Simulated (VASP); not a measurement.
These are PBE GGA, VASP's PBE PAW potentials (set 64) (plane waves; VASP) values and carry that method's errors.

Input for VASP

INCAR:
```
SYSTEM = In
PREC = Accurate
ENCUT = 400
EDIFF = 1E-6
NELM = 100
ALGO = Normal
LREAL = .FALSE.
LASPH = .TRUE.
ISMEAR = 1
SIGMA = 0.1
GGA = PE
LMAXMIX = 4
LWAVE = .FALSE.
LCHARG = .FALSE.
ISIF = 2
```

File POSCAR:
```
In
1
   -1.6016740000     1.6498110000     2.5023430000
    1.6016740000    -1.6498110000     2.5023430000
    1.6016740000     1.6498110000    -2.5023430000
In
1
Direct
  0.0000000000   0.0000000000   0.0000000000
```

### KPOINTS
```
Automatic
0
gamma
14 14 14
```

POTCAR, in this order: In_d (PBE.64 set). Program: vasp_std.

What VASP printed:

OUTCAR:
```
 ion  position               nearest neighbor table
   1  0.000  0.000  0.000-
  LATTYP: Found a body centered orthorhombic cell.
 ALAT       =     3.2033480000
 B/A-ratio  =     1.0300541808
 C/A-ratio  =     1.5623297875
 Subroutine PRICEL returns:
 Original cell was already a primitive cell.
 Subroutine GETGRP returns: Found  8 space group operations
The static configuration has the point symmetry D_2h.
The dynamic configuration has the point symmetry D_2h.
 Subroutine INISYM returns: Found  8 space group operations
 Subroutine IBZKPT returns following result:
 Found    428 irreducible k-points:

 Following reciprocal coordinates:
            Coordinates               Weight
  0.000000  0.000000  0.000000      1.000000
  0.071429  0.000000  0.000000      4.000000
  0.142857  0.000000 -0.000000      4.000000
  0.214286  0.000000  0.000000      4.000000
  0.285714  0.000000  0.000000      4.000000
  0.357143  0.000000 -0.000000      4.000000
  0.428571  0.000000  0.000000      4.000000
  0.500000  0.000000 -0.000000      2.000000
  0.000000  0.071429 -0.000000      4.000000
  0.071429  0.071429 -0.000000      8.000000
  0.142857  0.071429 -0.000000      8.000000
  0.214286  0.071429  0.000000      8.000000
  0.285714  0.071429 -0.000000      8.000000
  0.357143  0.071429 -0.000000      8.000000
  0.428571  0.071429 -0.000000      8.000000
  0.500000  0.071429 -0.000000      8.000000
 -0.428571  0.071429  0.000000      8.000000
 -0.357143  0.071429  0.000000      8.000000
 -0.285714  0.071429  0.000000      8.000000
 -0.214286  0.071429  0.000000      8.000000
 -0.142857  0.071429  0.000000      8.000000
 -0.071429  0.071429  0.000000      4.000000
  0.000000  0.142857 -0.000000      4.000000
...
```

OSZICAR:
```
       N       E                     dE             d eps       ncg     rms          rms(c)
DAV:   1     0.641715081054E+02    0.64172E+02   -0.56382E+03  8624   0.137E+03
DAV:   2    -0.149633677120E+00   -0.64321E+02   -0.63421E+02  8722   0.264E+02
DAV:   3    -0.252872412800E+01   -0.23791E+01   -0.23721E+01 10008   0.610E+01
DAV:   4    -0.258056792124E+01   -0.51844E-01   -0.51830E-01 10868   0.889E+00
DAV:   5    -0.258283914684E+01   -0.22712E-02   -0.22712E-02 10520   0.151E+00    0.225E+00
DAV:   6    -0.256046706386E+01    0.22372E-01   -0.43476E-02  9780   0.461E+00    0.112E+00
DAV:   7    -0.255612613689E+01    0.43409E-02   -0.13916E-02 10064   0.242E+00    0.253E-01
DAV:   8    -0.255585984606E+01    0.26629E-03   -0.78497E-04 10232   0.559E-01    0.311E-02
DAV:   9    -0.255586580365E+01   -0.59576E-05   -0.14208E-05 11540   0.546E-02    0.136E-02
DAV:  10    -0.255586645708E+01   -0.65343E-06   -0.10770E-06  6186   0.139E-02
   1 F= -.25558665E+01 E0= -.25558419E+01  d E =-.736129E-04
```

OUTCAR:
```
------------------------ aborting loop because EDIFF is reached ----------------------------------------
  FORCE on cell =-STRESS in cart. coord.  units (eV):
  Direction    XX          YY          ZZ          XY          YZ          ZX
  --------------------------------------------------------------------------------------
  Total        0.3383292      0.1864516      0.1690882      0.0000000      0.0000000      0.0000000
  in kB       20.4943884     11.2943559     10.2425674      0.0000000      0.0000000      0.0000000
  external PRESSURE =      14.0104372 kB  Pullay stress =       0.0000000 kB
  volume of cell :       26.45
      direct lattice vectors                 reciprocal lattice vectors
    -1.601674000  1.649811000  2.502343000     0.000000000  0.303065018  0.199812736
     1.601674000 -1.649811000  2.502343000     0.312173389  0.000000000  0.199812736
     1.601674000  1.649811000 -2.502343000     0.312173389  0.303065018  0.000000000
 POSITION                                       TOTAL-FORCE (eV/Angst)
 -----------------------------------------------------------------------------------
      0.00000      0.00000      0.00000         0.000000      0.000000      0.000000
 -----------------------------------------------------------------------------------
    total drift:                                0.000000      0.000000      0.000000
  FREE ENERGIE OF THE ION-ELECTRON SYSTEM (eV)
  ---------------------------------------------------
  free  energy   TOTEN  =        -2.5558664571 eV

  energy  without entropy=       -2.5557928441  energy(sigma->0) =       -2.55584192
```
(Selected blocks of OUTCAR.)

The compound is In in the bct structure. The cell was not relaxed at this level.
